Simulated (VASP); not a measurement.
Computed with PBE GGA, VASP's PBE PAW potentials (set 64) (plane waves; VASP).

The input files of a VASP run:

**INCAR**
```
SYSTEM  =  InN(110) slab
PREC  =  Normal; ENCUT  =  450; LREAL  =  .FALSE.
LASPH  =  .TRUE.
EDIFF  =  1E-5; NELM  =  100; NELMIN  =  4
ALGO  =  Normal; LMAXMIX  =  4
ISMEAR  =  0; SIGMA  =  0.05
GGA  =  PE
IBRION  =  2; NSW  =  50; ISIF  =  2
EDIFFG  =  -0.03
LWAVE  =  .TRUE.; LCHARG  =  .FALSE.
DIPOL  =  0.5 0.5 0.5
LDIPOL  =  .TRUE.; IDIPOL  =  3
```

### POSCAR
```
InN(110) slab
1
    5.0522584228     0.0000000000     0.0000000000
    0.0000000000     3.5724864241    -0.0000000000
   -0.0000000000    -0.0000000000    25.9351041096
In N
6 6
Direct
  0.0000000000   0.0000000000   0.6721840000
  0.5000000000   0.5000000000   0.6033100000
  0.0000000000   0.0000000000   0.5344370000
  0.5000000000   0.5000000000   0.4655630000
  1.0000000000   0.0000000000   0.3966900000
  0.5000000000   0.5000000000   0.3278160000
  0.2500000000   0.0000000000   0.6033100000
  0.7500000000   0.5000000000   0.6721840000
  0.2500000000   0.0000000000   0.4655630000
  0.7500000000   0.5000000000   0.5344370000
  0.2500000000   0.0000000000   0.3278160000
  0.7500000000   0.5000000000   0.3966900000
```

KPOINTS:
```
Automatic mesh
0
Gamma
4 6 1
0 0 0
```

POTCAR, in this order: In_d N (PBE.64 set). Program: vasp_std.

Output of the run:

File OUTCAR:
```
 ion  position               nearest neighbor table
   1  0.000  0.000  0.672-   8 2.19   8 2.19   7 2.19   3 3.57   2 3.57   2 3.57   2 3.57   2 3.57
  LATTYP: Found a simple orthorhombic cell.
 ALAT       =     3.5724864241
 B/A-ratio  =     1.4142134701
 C/A-ratio  =     7.2596788429
 Subroutine PRICEL returns:
 Original cell was already a primitive cell.
 Subroutine GETGRP returns: Found  4 space group operations
The static configuration has the point symmetry C_1h.
 The point group associated with its full space group is C_2v.
The dynamic configuration has the point symmetry C_1h.
 Subroutine INISYM returns: Found  4 space group operations
 Subroutine IBZKPT returns following result:
 Found     12 irreducible k-points:

 Following reciprocal coordinates:
            Coordinates               Weight
  0.000000  0.000000  0.000000      1.000000
  0.250000  0.000000  0.000000      2.000000
  0.500000  0.000000  0.000000      1.000000
  0.000000  0.166667  0.000000      2.000000
  0.250000  0.166667  0.000000      4.000000
  0.500000  0.166667  0.000000      2.000000
  0.000000  0.333333  0.000000      2.000000
  0.250000  0.333333  0.000000      4.000000
  0.500000  0.333333  0.000000      2.000000
  0.000000  0.500000  0.000000      1.000000
  0.250000  0.500000  0.000000      2.000000
  0.500000  0.500000  0.000000      1.000000
   k-points           NKPTS =     12   k-points in BZ     NKDIM =     12   number of bands    NBANDS=     64
   number of dos      NEDOS =    301   number of ions     NIONS =     12
   total plane-waves  NPLWV =  78400
   dimension x,y,z NGX =    28 NGY =   20 NGZ =  140
   dimension x,y,z NGXF=    56 NGYF=   40 NGZF=  280
   ions per type =               6   6
   PREC   = normal    normal or accurate (medium, high low for compatibility)
   ISTART =      0    job   : 0-new  1-cont  2-samecut
   ICHARG =      2    charge: 1-file 2-atom 10-const
   ISPIN  =      1    spin polarized calculation?
...
```

File OSZICAR:
```
...
DAV:   4    -0.611693670269E+02    0.22208E-06   -0.15378E-05  1056   0.308E-02
   4 F= -.61169367E+02 E0= -.61169367E+02  d E =-.483818E+00
       N       E                     dE             d eps       ncg     rms          rms(c)
DAV:   1    -0.611402759834E+02    0.29091E-01   -0.25302E+01  1648   0.198E+01    0.181E+00
DAV:   2    -0.612315428302E+02   -0.91267E-01   -0.96286E-01  2416   0.619E+00    0.638E-01
DAV:   3    -0.612308579558E+02    0.68487E-03   -0.16692E-02  2320   0.167E+00    0.482E-01
DAV:   4    -0.612304761035E+02    0.38185E-03   -0.23687E-03  2376   0.425E-01    0.335E-01
DAV:   5    -0.612304262902E+02    0.49813E-04   -0.44898E-04  2312   0.150E-01    0.198E-01
DAV:   6    -0.612303743025E+02    0.51988E-04   -0.31461E-04  2016   0.249E-01    0.447E-02
DAV:   7    -0.612303927294E+02   -0.18427E-04   -0.17054E-04  2000   0.103E-01    0.216E-02
DAV:   8    -0.612304202115E+02   -0.27482E-04   -0.27441E-05  1408   0.452E-02    0.131E-02
DAV:   9    -0.612304475865E+02   -0.27375E-04   -0.68081E-06  1192   0.157E-02    0.550E-03
DAV:  10    -0.612304729722E+02   -0.25386E-04   -0.37493E-06  1192   0.144E-02    0.255E-03
DAV:  11    -0.612304954936E+02   -0.22521E-04   -0.29285E-06  1200   0.104E-02    0.122E-03
DAV:  12    -0.612305128880E+02   -0.17394E-04   -0.26642E-06  1184   0.848E-03    0.137E-03
DAV:  13    -0.612305196888E+02   -0.68008E-05   -0.10137E-06  1152   0.722E-03
   5 F= -.61230520E+02 E0= -.61230520E+02  d E =-.611527E-01
       N       E                     dE             d eps       ncg     rms          rms(c)
DAV:   1    -0.611418400697E+02    0.88673E-01   -0.31347E+01  1648   0.222E+01    0.207E+00
DAV:   2    -0.612577556524E+02   -0.11592E+00   -0.12201E+00  2424   0.690E+00    0.721E-01
DAV:   3    -0.612569850201E+02    0.77063E-03   -0.20386E-02  2360   0.182E+00    0.547E-01
DAV:   4    -0.612565383921E+02    0.44663E-03   -0.28436E-03  2400   0.460E-01    0.381E-01
DAV:   5    -0.612564661659E+02    0.72226E-04   -0.57388E-04  2280   0.178E-01    0.209E-01
DAV:   6    -0.612564066485E+02    0.59517E-04   -0.40912E-04  2000   0.271E-01    0.462E-02
DAV:   7    -0.612564280458E+02   -0.21397E-04   -0.21090E-04  2040   0.112E-01    0.257E-02
DAV:   8    -0.612564576242E+02   -0.29578E-04   -0.34620E-05  1448   0.498E-02    0.164E-02
DAV:   9    -0.612564887821E+02   -0.31158E-04   -0.79888E-06  1192   0.166E-02    0.637E-03
DAV:  10    -0.612565172415E+02   -0.28459E-04   -0.44095E-06  1184   0.140E-02    0.276E-03
DAV:  11    -0.612565437446E+02   -0.26503E-04   -0.32937E-06  1176   0.846E-03    0.146E-03
DAV:  12    -0.612565670182E+02   -0.23274E-04   -0.40390E-06  1200   0.973E-03    0.168E-03
DAV:  13    -0.612565730841E+02   -0.60659E-05   -0.89727E-07  1136   0.746E-03
   6 F= -.61256573E+02 E0= -.61256573E+02  d E =-.872061E-01
       N       E                     dE             d eps       ncg     rms          rms(c)
DAV:   1    -0.612490045451E+02    0.75625E-02   -0.75178E+00  1536   0.116E+01    0.946E-01
DAV:   2    -0.612708216540E+02   -0.21817E-01   -0.23296E-01  2360   0.326E+00    0.269E-01
DAV:   3    -0.612705428688E+02    0.27879E-03   -0.64331E-03  1944   0.633E-01    0.197E-01
DAV:   4    -0.612703747813E+02    0.16809E-03   -0.96183E-04  2472   0.239E-01    0.133E-01
DAV:   5    -0.612703755209E+02   -0.73966E-06   -0.28768E-04  2216   0.125E-01    0.713E-02
DAV:   6    -0.612703711262E+02    0.43947E-05   -0.69733E-05  1520   0.506E-02
   7 F= -.61270371E+02 E0= -.61270371E+02  d E =-.137980E-01
       N       E                     dE             d eps       ncg     rms          rms(c)
DAV:   1    -0.612639850306E+02    0.63905E-02   -0.32899E+00  1536   0.765E+00    0.610E-01
DAV:   2    -0.612729933065E+02   -0.90083E-02   -0.96048E-02  2288   0.201E+00    0.161E-01
DAV:   3    -0.612729182734E+02    0.75033E-04   -0.31239E-03  2000   0.396E-01    0.125E-01
DAV:   4    -0.612728663014E+02    0.51972E-04   -0.39895E-04  2376   0.134E-01    0.886E-02
DAV:   5    -0.612728653670E+02    0.93441E-06   -0.11431E-04  2072   0.682E-02    0.466E-02
DAV:   6    -0.612728665026E+02   -0.11356E-05   -0.33154E-05  1336   0.385E-02
   8 F= -.61272867E+02 E0= -.61272867E+02  d E =-.162934E-01
       N       E                     dE             d eps       ncg     rms          rms(c)
DAV:   1    -0.612655465972E+02    0.73188E-02   -0.56537E+00  1536   0.102E+01    0.694E-01
DAV:   2    -0.612802230530E+02   -0.14676E-01   -0.15950E-01  2240   0.245E+00    0.206E-01
DAV:   3    -0.612799559365E+02    0.26712E-03   -0.41292E-03  2416   0.555E-01    0.172E-01
DAV:   4    -0.612798607504E+02    0.95186E-04   -0.63498E-04  2232   0.155E-01    0.120E-01
DAV:   5    -0.612798223164E+02    0.38434E-04   -0.79688E-05  1664   0.533E-02    0.602E-02
DAV:   6    -0.612798056415E+02    0.16675E-04   -0.80759E-05  1512   0.776E-02    0.113E-02
DAV:   7    -0.612798138508E+02   -0.82094E-05   -0.50583E-05  1536   0.413E-02
   9 F= -.61279814E+02 E0= -.61279814E+02  d E =-.694735E-02
       N       E                     dE             d eps       ncg     rms          rms(c)
DAV:   1    -0.612776012744E+02    0.22044E-02   -0.14258E+00  1536   0.509E+00    0.338E-01
DAV:   2    -0.612810888170E+02   -0.34875E-02   -0.37693E-02  2208   0.115E+00    0.911E-02
DAV:   3    -0.612810458956E+02    0.42921E-04   -0.10437E-03  2376   0.222E-01    0.819E-02
DAV:   4    -0.612810298621E+02    0.16033E-04   -0.13721E-04  2152   0.684E-02    0.584E-02
DAV:   5    -0.612810253279E+02    0.45342E-05   -0.15596E-05  1160   0.283E-02
  10 F= -.61281025E+02 E0= -.61281025E+02  d E =-.815883E-02
       N       E                     dE             d eps       ncg     rms          rms(c)
DAV:   1    -0.612808189180E+02    0.21094E-03   -0.12507E-01  1536   0.151E+00    0.976E-02
DAV:   2    -0.612811003984E+02   -0.28148E-03   -0.30161E-03  2168   0.318E-01    0.247E-02
DAV:   3    -0.612811010816E+02   -0.68325E-06   -0.97714E-05  1784   0.590E-02    0.219E-02
DAV:   4    -0.612811028945E+02   -0.18129E-05   -0.12283E-05  1056   0.238E-02
  11 F= -.61281103E+02 E0= -.61281103E+02  d E =-.823639E-02
       N       E                     dE             d eps       ncg     rms          rms(c)
DAV:   1    -0.612765603346E+02    0.45407E-02   -0.20872E+00  1536   0.616E+00    0.474E-01
DAV:   2    -0.612823914717E+02   -0.58311E-02   -0.62206E-02  2120   0.156E+00    0.120E-01
DAV:   3    -0.612823947258E+02   -0.32540E-05   -0.26473E-03  2376   0.334E-01    0.123E-01
DAV:   4    -0.612823939018E+02    0.82394E-06   -0.46327E-04  2080   0.135E-01    0.830E-02
DAV:   5    -0.612823696502E+02    0.24252E-04   -0.50862E-05  1568   0.237E-01    0.349E-02
DAV:   6    -0.612823715192E+02   -0.18690E-05   -0.61194E-05  1592   0.140E-01
  12 F= -.61282372E+02 E0= -.61282372E+02  d E =-.126862E-02
       N       E                     dE             d eps       ncg     rms          rms(c)
DAV:   1    -0.612821663110E+02    0.20334E-03   -0.12332E-01  1536   0.150E+00    0.109E-01
DAV:   2    -0.612825220312E+02   -0.35572E-03   -0.38662E-03  2344   0.493E-01    0.370E-02
DAV:   3    -0.612825236052E+02   -0.15741E-05   -0.16392E-04  2080   0.856E-02    0.313E-02
DAV:   4    -0.612825202721E+02    0.33331E-05   -0.22659E-05  1152   0.283E-02
  13 F= -.61282520E+02 E0= -.61282520E+02  d E =-.141738E-02
       N       E                     dE             d eps       ncg     rms          rms(c)
DAV:   1    -0.612823571149E+02    0.16649E-03   -0.23419E-01  1536   0.205E+00    0.125E-01
DAV:   2    -0.612828857642E+02   -0.52865E-03   -0.59089E-03  2264   0.483E-01    0.388E-02
DAV:   3    -0.612828906113E+02   -0.48472E-05   -0.26712E-04  2144   0.144E-01    0.327E-02
DAV:   4    -0.612828906745E+02   -0.63201E-07   -0.21637E-05  1240   0.332E-02
  14 F= -.61282891E+02 E0= -.61282891E+02  d E =-.370402E-03
```

File OUTCAR:
```
------------------------ aborting loop because EDIFF is reached ----------------------------------------
  FORCE on cell =-STRESS in cart. coord.  units (eV):
  Direction    XX          YY          ZZ          XY          YZ          ZX
  --------------------------------------------------------------------------------------
  Total       -0.7730142      0.8563400     -1.0762344      0.0000000      0.0000000      0.0000000
  in kB       -2.6457812      2.9309788     -3.6836073      0.0000000      0.0000000      0.0000000
  external PRESSURE =      -1.1328032 kB  Pullay stress =       0.0000000 kB
  volume of cell :      468.11
      direct lattice vectors                 reciprocal lattice vectors
     5.052258423  0.000000000  0.000000000     0.197931285  0.000000000  0.000000000
     0.000000000  3.572486424  0.000000000     0.000000000  0.279917089  0.000000000
     0.000000000  0.000000000 25.935104110     0.000000000  0.000000000  0.038557779
 POSITION                                       TOTAL-FORCE (eV/Angst)
 -----------------------------------------------------------------------------------
      4.86378      0.00000     17.23822         0.000162      0.000000     -0.003918
      2.55501      1.78624     15.70337         0.005128      0.000000     -0.013116
      0.04080      0.00000     13.83839        -0.001257      0.000000      0.017303
      2.56693      1.78624     12.09671        -0.001257      0.000000     -0.017303
      0.02888      0.00000     10.23173         0.005128      0.000000      0.013116
      2.33765      1.78624      8.69688         0.000162      0.000000      0.003918
      1.31466      0.00000     15.66131        -0.000967      0.000000      0.007362
      3.81916      1.78624     17.49904        -0.007931      0.000000     -0.028840
      1.30029      0.00000     12.05969         0.004865      0.000000     -0.005835
      3.82642      1.78624     13.87542         0.004865      0.000000      0.005835
      1.29304      0.00000      8.43607        -0.007931      0.000000      0.028840
      3.84079      1.78624     10.27379        -0.000967      0.000000     -0.007362
 -----------------------------------------------------------------------------------
    total drift:                                0.008096     -0.000000      0.000028
  FREE ENERGIE OF THE ION-ELECTRON SYSTEM (eV)
  ---------------------------------------------------
  free  energy   TOTEN  =       -61.2828906745 eV

  energy  without entropy=      -61.2828906745  energy(sigma->0) =      -61.28289067

 reached required accuracy - stopping structural energy minimisation
```
(Selected blocks of OUTCAR.)

**CONTCAR**
```
InN(110) slab
   1.00000000000000
     5.0522584227999996    0.0000000000000000    0.0000000000000000
     0.0000000000000000    3.5724864241000001    0.0000000000000000
     0.0000000000000000    0.0000000000000000   25.9351041096000010
  In              N
     6     6
Direct
     0.9626945763709395    0.0000000000000000    0.6646674619471117
     0.5057165834899069    0.5000000000000000    0.6054872172018095
     0.0080763247258851    0.0000000000000000    0.5335777675931477
     0.5080763247258853    0.5000000000000000    0.4664222324068522
     0.0057165834899068    0.0000000000000000    0.3945127827981905
     0.4626945763709397    0.5000000000000000    0.3353325380528881
     0.2602130253494867    0.0000000000000000    0.6038653299822537
     0.7559322235680296    0.5000000000000000    0.6747240018463740
     0.2573672664957520    0.0000000000000000    0.4649947871688336
     0.7573672664957518    0.5000000000000000    0.5350052128311663
     0.2559322235680299    0.0000000000000000    0.3252759981536261
     0.7602130253494866    0.5000000000000000    0.3961346700177464
```

At this cut-off the stress carries a Pulay error, which pulls relaxed volumes low.

The cell is a thin slab with vacuum, built from InN (zinc blende, a metastable form; wurtzite is the usual one): (110) face.
